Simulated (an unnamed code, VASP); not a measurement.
# Cross-check of PtAu2 (Au-Pt-Au stack, (100) layers) between VASP and the unnamed code, part 2 of 2

One calculation is typed for both programs; each brings its own data sets. How far apart do they land? Of the first pair: The structure shown is the start of the unnamed-code relaxation below; VASP solves that cell, so the two are compared at the walk's first step.

VASP 6.6.1 and the unnamed code.

So far. Step 3 (VASP: single point, PBE, start cell, pair 1): The run ends at a pressure of 2.49 GPa, with forces up to 1.1 eV/Å.

### Step 6. VASP: single point, PBE, relaxed cell, pair 2

Level of this step: PBE; plane waves and PAW (Au, Pt) (VASP).

The same cell, functional, mesh and smearing now go to VASP, with its own data sets.

Input file INCAR:

```
SYSTEM = PtAu2
PREC = Accurate
ENCUT = 400
EDIFF = 1E-06
NELM = 120
ISMEAR = 0
SIGMA = 0.1
LREAL = .FALSE.
ALGO = Normal
GGA = PE
NBANDS = 22
LASPH = .TRUE.
LORBIT = 11
LWAVE = .FALSE.
LCHARG = .FALSE.
ISIF = 2
LDIPOL = .TRUE.
IDIPOL = 3
DIPOL = 0.5 0.5 0.236
LVHAR = .TRUE.
GGA_COMPAT = .FALSE.
NELMDL = -8
KPAR = 2
```

Input file POSCAR:

```
PtAu2
1.0
    2.7774132563      0.0000000000      0.0000000000
    0.0000000000      2.7774132563      0.0000000000
    0.0000000000      0.0000000000     31.6399998672
Au Pt
2 1
Direct
    0.0000000000      0.0000000000      0.1687842393
    0.0000000000      0.0000000000      0.3027707563
    0.5000000000      0.5000000000      0.2357774978
```

Input file KPOINTS:

```
Automatic mesh
0
Gamma
8 8 1
0 0 0
```

PAW data sets: Au and Pt (PBE family, release 64).

On the command line:

```console
mpirun -np 2 vasp_std
```

Numbers of over 12 decimals in the logs are rounded to 6 here.

Output:

```text
[... set-up lines as in an earlier step ...]
 entering main loop
       N       E                     dE             d eps       ncg     rms          rms(c)
DAV:   1     0.204343500308E+03    0.20434E+03   -0.10416E+04   660   0.914E+02
DAV:   2    -0.133487142490E+01   -0.20568E+03   -0.19581E+03   992   0.200E+02
DAV:   3    -0.120934867758E+02   -0.10759E+02   -0.10214E+02   810   0.506E+01
DAV:   4    -0.122912164743E+02   -0.19773E+00   -0.18746E+00   818   0.677E+00
[...]
DAV:  22    -0.114717900850E+02   -0.26662E-05   -0.14134E-07   434   0.112E-03    0.385E-04
DAV:  23    -0.114717914859E+02   -0.14010E-05   -0.70750E-08   476   0.663E-04    0.166E-04
DAV:  24    -0.114717917422E+02   -0.25627E-06   -0.15302E-08   498   0.435E-04
   1 F= -.11471792E+02 E0= -.11464928E+02  d E =-.137283E-01
```

Hardware: 2 MPI ranks of AMD EPYC 9R45 (Zen 5), shared host.

OUTCAR, selected parts (step 6):

```text
  Total       -0.0833372     -0.0833372     -0.0751911      0.0000000      0.0000000      0.0000000
  in kB       -0.5470560     -0.5470560     -0.4935825      0.0000000      0.0000000      0.0000000
  external PRESSURE =      -0.5292315 kB  Pullay stress =       0.0000000 kB

 POSITION                                       TOTAL-FORCE (eV/Angst)
 -----------------------------------------------------------------------------------
      0.00000      0.00000      5.34033         0.000000     -0.000000      0.008463
      0.00000      0.00000      9.57967         0.000000      0.000000     -0.008463
      1.38871      1.38871      7.46000         0.000000      0.000000     -0.000000
 -----------------------------------------------------------------------------------
    total drift:                                0.000000      0.000000     -0.000003

  FREE ENERGIE OF THE ION-ELECTRON SYSTEM (eV)
  ---------------------------------------------------
  free  energy   TOTEN  =       -11.4717917422 eV

  energy  without entropy=      -11.4580634904  energy(sigma->0) =      -11.46492762

[... 1 part as in an earlier step ...]

[... 2 further parts left out ...]
[key lines of the parts left out:]
E-fermi :  -2.4000
```

The run ends at a pressure of -0.05 GPa, with forces up to 0.0085 eV/Å.

### Step 7. Side by side

What differs besides the data sets and the points named for the pairs above, as far as they apply: the data sets hold 56 valence electrons in the unnamed code (on its PAW soft_1 files) and 32 in VASP. Total energies have different zeros and are not compared.

The largest component of a force difference here is 8 meV/Å. Where the cell holds vacuum, a pressure given here is an average over it and none of the material.

### Step 8. The unnamed code: relaxation, PBE

This run makes the geometry at which the two programs are then compared.

The structure compared here is the end of the unnamed-code relaxation.

Input file input.yaml:

```yaml
crystal:
  lattice:
    - [2.7609871108, 0.0, 0.0]
    - [0.0, 2.7609871108, 0.0]
    - [0.0, 0.0, 31.6399998672]
  atoms:
    - { symbol: Au, position: [0.0, 0.0, 0.1678745347] }
    - { symbol: Pt, position: [0.5, 0.5, 0.2357774978] }
    - { symbol: Au, position: [0.0, 0.0, 0.3036804609] }
  periodic: [true, true, false]
kpoints:
  mp_grid: { grid: [9, 9, 1] }
hamiltonian:
  xc: pbe
  pseudopotentials: { kind: paw, paw: { folder: soft_1 } }
scf:
  occupations: { method: methfessel_paxton, width: 0.2 }
output:
  forces: true
  stress: true
  eigenvalues: true
relax:
  adjacent_minimum: "off"
  f_tol: 0.001
  max_steps: 60
  cell: { stress_2d_tol: 0.002 }
```

On the command line:

```console
dft run input.yaml --threads 4 --pin off --max-ram 12288MiB --backend cpu --events-out ev --progress --plain --runs-dir out
```

Output:

```text
[...]
Crystal: 3 atoms, lattice volume = 241.193 Å³
Basis set: ecut = 420 eV, 4789 PW (Γ), exchange–correlation on 40×40×432 points (8 copies of the dense FFT grid, shifted against one another)
Bands: 34, of which v1, the nominal top of the filled ones, is band 28 counted from 1 (27 counted from 0)
Symmetry: 16 space group operations
[...]
k-points: 15 of 81
[...]
° read free of the cell's end (the report's vacuum.weakly_bound_levels)
--- Relaxed structure (5 steps of the walk, 4 accepted, 1 SCFs on fresh bases) ---
[...]
cell:  # Å, volume = 240.7749 Å³
    - [2.758591, 0, 0.0]
    - [0, 2.758591, 0.0]
    - [0.0, 0.0, 31.6399998672]
  atoms:
    - { symbol: Au, position: [0, 0, 0.167834] }
    - { symbol: Pt, position: [0.5, 0.5, 0.2357774978] }
    - { symbol: Au, position: [0, 0, 0.303721] }
[key lines of the parts left out:]
SCF converged after 8 iterations
Free energy (F): -38826.129980 eV
Fermi energy:    -5.493824 eV
P = ½ c Tr σ = 0.0004 N/m
```

Run time: 17 s. Hardware: 4 threads of Arm Neoverse V1, shared host; peak memory 0.62 GiB.

### Step 9. VASP: single point, PBE, relaxed cell, pair 3

The same cell, functional, mesh and smearing now go to VASP, with its own data sets.

Edit INCAR of step 6 so:

```diff
@@ -5,4 +5,4 @@
 NELM = 120
-ISMEAR = 0
-SIGMA = 0.1
+ISMEAR = 1
+SIGMA = 0.2
 LREAL = .FALSE.
```

Input file POSCAR:

```
PtAu2
1.0
    2.7585911818      0.0000000000      0.0000000000
    0.0000000000      2.7585911818      0.0000000000
    0.0000000000      0.0000000000     31.6399998672
Au Pt
2 1
Direct
    0.0000000000      0.0000000000      0.1678344847
    0.0000000000      0.0000000000      0.3037205109
    0.5000000000      0.5000000000      0.2357774978
```

Input file KPOINTS:

```
Automatic mesh
0
Gamma
9 9 1
0 0 0
```

On the command line:

```console
mpirun -np 2 vasp_std
```

Output:

```text
[... set-up lines as in an earlier step ...]
 entering main loop
       N       E                     dE             d eps       ncg     rms          rms(c)
DAV:   1     0.207936747739E+03    0.20794E+03   -0.10566E+04   660   0.921E+02
DAV:   2    -0.441057515147E+00   -0.20838E+03   -0.19763E+03   970   0.202E+02
DAV:   3    -0.122296762943E+02   -0.11789E+02   -0.11133E+02   798   0.526E+01
DAV:   4    -0.123959366618E+02   -0.16626E+00   -0.16588E+00   820   0.698E+00
[...]
DAV:  20    -0.115515964169E+02   -0.24171E-05   -0.40839E-07   464   0.418E-03    0.154E-03
DAV:  21    -0.115515986035E+02   -0.21867E-05   -0.17075E-07   470   0.164E-03    0.211E-03
DAV:  22    -0.115515989653E+02   -0.36173E-06   -0.12756E-07   462   0.221E-03
   1 F= -.11551599E+02 E0= -.11552205E+02  d E =0.181801E-02
```

OUTCAR, selected parts (step 9):

```text
  Total       -0.0774271     -0.0774271     -0.0685589      0.0000000      0.0000000      0.0000000
  in kB       -0.5152194     -0.5152194     -0.4562086      0.0000000      0.0000000      0.0000000
  external PRESSURE =      -0.4955491 kB  Pullay stress =       0.0000000 kB

 POSITION                                       TOTAL-FORCE (eV/Angst)
 -----------------------------------------------------------------------------------
      0.00000      0.00000      5.31028         0.000000      0.000000      0.007230
      0.00000      0.00000      9.60972        -0.000000      0.000000     -0.007230
      1.37930      1.37930      7.46000         0.000000     -0.000000     -0.000000
 -----------------------------------------------------------------------------------
    total drift:                                0.000000      0.000000     -0.000008

  FREE ENERGIE OF THE ION-ELECTRON SYSTEM (eV)
  ---------------------------------------------------
  free  energy   TOTEN  =       -11.5515989653 eV

  energy  without entropy=      -11.5534169707  energy(sigma->0) =      -11.55220497

[... 1 part as in an earlier step ...]

[... 2 further parts left out ...]
[key lines of the parts left out:]
E-fermi :  -2.4442
```

The run ends at a pressure of -0.05 GPa, with forces up to 0.0072 eV/Å.

### Step 10. Differences

What differs besides the data sets and the points named for the pairs above, as far as they apply: the data sets hold 56 valence electrons in the unnamed code (on its PAW soft_1 files) and 32 in VASP. Total energies have different zeros and are not compared.

The largest component of a force difference here is 7 meV/Å. Where the cell holds vacuum, a pressure given here is an average over it and none of the material.

### Step 11. Outcome

| Quantity | Value |
| --- | --- |
| r.m.s. force difference (single point, PBE, start cell, pair 1) | 1.1 % of the r.m.s. force |
| r.m.s. force difference (single point, PBE, relaxed cell, pair 2) | 3.9 meV/Å |
| r.m.s. force difference (single point, PBE, relaxed cell, pair 3) | 3.4 meV/Å |

The r.m.s. force difference is 1.1 % of the r.m.s. force (single point, PBE, start cell, pair 1), within the 3 % picked in this series as the mark of a large difference. The data sets hold unlike numbers of valence electrons (56 in the unnamed code and 32 in VASP), so part of the differences may come from the potentials. 2 further pairs of this series are not shown here. Such differences can come from data sets, numerical settings and the points named under the comparisons, not from the functional's error against experiment.

[Lines on the potential files, build, host, timing and source positions are cut from VASP's logs without a mark.]

[Logs are printed without paths, hosts, clocks, repeated set-up lines and the standing remarks that a program may print on its own settings, such as how far it seeks lower states.]

[Hosts, paths, dates, database ids (printed as entryN), source tags and the programs' standing remarks are cut or masked in the printed files.]

[VASP runs that did not converge can be left out without a line of their own.]
